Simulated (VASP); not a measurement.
Calculation: PBEsol GGA, VASP's PBE PAW potentials (set 64) (plane waves; VASP).

Input for VASP

### KPOINTS
```
K-points
0
gamma
11 11 11
```

**INCAR**
```
LASPH = T   ! aspherical one-centre terms
PREC = Normal
SIGMA = 0.05
NSW = 20
SYSTEM = YN
EDIFF = 1E-5   ! SCF stop (eV)
NELM = 100   ! most electronic steps
GGA = PS   ! PBEsol
EDIFFG = -0.03
IBRION = 2   ! conjugate gradients
ISIF = 2
LMAXMIX = 4   ! l cut-off of mixed one-centre charges
LWAVE = F
ALGO = Fast   ! Davidson, then RMM-DIIS
ENCUT = 450   ! plane-wave cut-off (eV)
LREAL = F   ! projection in real space or not
ISMEAR = 0
LCHARG = F
NELMIN = 4
```

File POSCAR:
```
YN
1
    0.0000000000     2.4277356827     2.4277356827
    2.4277356827     0.0000000000     2.4277356827
    2.4277356827     2.4277356827     0.0000000000
Y N
1 1
Direct
  0.0000000000   0.0000000000   0.0000000000
  0.5000000000   0.5000000000   0.5000000000
```

POTCAR, in this order: Y_sv N (PBE.64 set). Program: vasp_std.

Output

**OSZICAR**
```
       N       E                     dE             d eps       ncg     rms          rms(c)
DAV:   1     0.474994975924E+02    0.47499E+02   -0.79963E+03  1344   0.120E+03
DAV:   2    -0.194042877687E+02   -0.66904E+02   -0.61489E+02  1744   0.234E+02
DAV:   3    -0.224049237524E+02   -0.30006E+01   -0.29740E+01  1748   0.436E+01
DAV:   4    -0.225054082233E+02   -0.10048E+00   -0.10044E+00  1716   0.772E+00
DAV:   5    -0.225080277694E+02   -0.26195E-02   -0.26194E-02  1728   0.102E+00    0.337E+01
RMM:   6    -0.192183893226E+02    0.32896E+01   -0.11670E+01  1370   0.179E+01    0.324E+01
RMM:   7    -0.191230480490E+02    0.95341E-01   -0.12069E+00  1462   0.867E+00    0.234E+01
RMM:   8    -0.191307197710E+02   -0.76717E-02   -0.60949E-01  1531   0.472E+00    0.567E+00
RMM:   9    -0.191311714236E+02   -0.45165E-03   -0.14179E-01  1567   0.221E+00    0.165E+00
RMM:  10    -0.191357343132E+02   -0.45629E-02   -0.43629E-02  1816   0.851E-01    0.185E+00
RMM:  11    -0.191382617200E+02   -0.25274E-02   -0.12418E-02  1849   0.431E-01    0.859E-01
RMM:  12    -0.191391941093E+02   -0.93239E-03   -0.36230E-03  1794   0.231E-01    0.109E+00
RMM:  13    -0.191389285634E+02    0.26555E-03   -0.12239E-03  1750   0.149E-01    0.988E-01
RMM:  14    -0.191383965651E+02    0.53200E-03   -0.38001E-04  1675   0.935E-02    0.948E-01
RMM:  15    -0.191377640168E+02    0.63255E-03   -0.15341E-04  1632   0.946E-02    0.858E-01
RMM:  16    -0.191370967535E+02    0.66726E-03   -0.15547E-04  1502   0.843E-02    0.805E-01
RMM:  17    -0.191350821264E+02    0.20146E-02   -0.19608E-03  2002   0.339E-01    0.464E-01
RMM:  18    -0.191344262316E+02    0.65589E-03   -0.11591E-03  1849   0.226E-01    0.221E-01
RMM:  19    -0.191343204569E+02    0.10577E-03   -0.39604E-04  1659   0.121E-01    0.918E-02
RMM:  20    -0.191343227927E+02   -0.23358E-05   -0.46674E-05  1130   0.417E-02
   1 F= -.19134323E+02 E0= -.19134294E+02  d E =-.191343E+02
```

OUTCAR:
```
------------------------ aborting loop because EDIFF is reached ----------------------------------------
  FORCE on cell =-STRESS in cart. coord.  units (eV):
  Direction    XX          YY          ZZ          XY          YZ          ZX
  --------------------------------------------------------------------------------------
  Total       -0.0660151     -0.0660151     -0.0660151     -0.0000000      0.0000000     -0.0000000
  in kB       -3.6958962     -3.6958962     -3.6958962     -0.0000000      0.0000000     -0.0000000
  external PRESSURE =      -3.6958962 kB  Pullay stress =       0.0000000 kB
  volume of cell :       28.62
      direct lattice vectors                 reciprocal lattice vectors
     0.000000000  2.427735683  2.427735683    -0.205953228  0.205953228  0.205953228
     2.427735683  0.000000000  2.427735683     0.205953228 -0.205953228  0.205953228
     2.427735683  2.427735683  0.000000000     0.205953228  0.205953228 -0.205953228
 POSITION                                       TOTAL-FORCE (eV/Angst)
 -----------------------------------------------------------------------------------
      0.00000      0.00000      0.00000        -0.000000     -0.000000     -0.000000
      2.42774      2.42774      2.42774         0.000000      0.000000      0.000000
 -----------------------------------------------------------------------------------
    total drift:                               -0.000000      0.000000      0.000000
  FREE ENERGIE OF THE ION-ELECTRON SYSTEM (eV)
  ---------------------------------------------------
  free  energy   TOTEN  =       -19.1343227927 eV

  energy  without entropy=      -19.1342653787  energy(sigma->0) =      -19.13429409

 reached required accuracy - stopping structural energy minimisation
```
(Selected blocks of OUTCAR.)

At this cut-off the stress carries a Pulay error, which pulls relaxed volumes low.

The compound is YN in the rock salt structure. It was relaxed first.
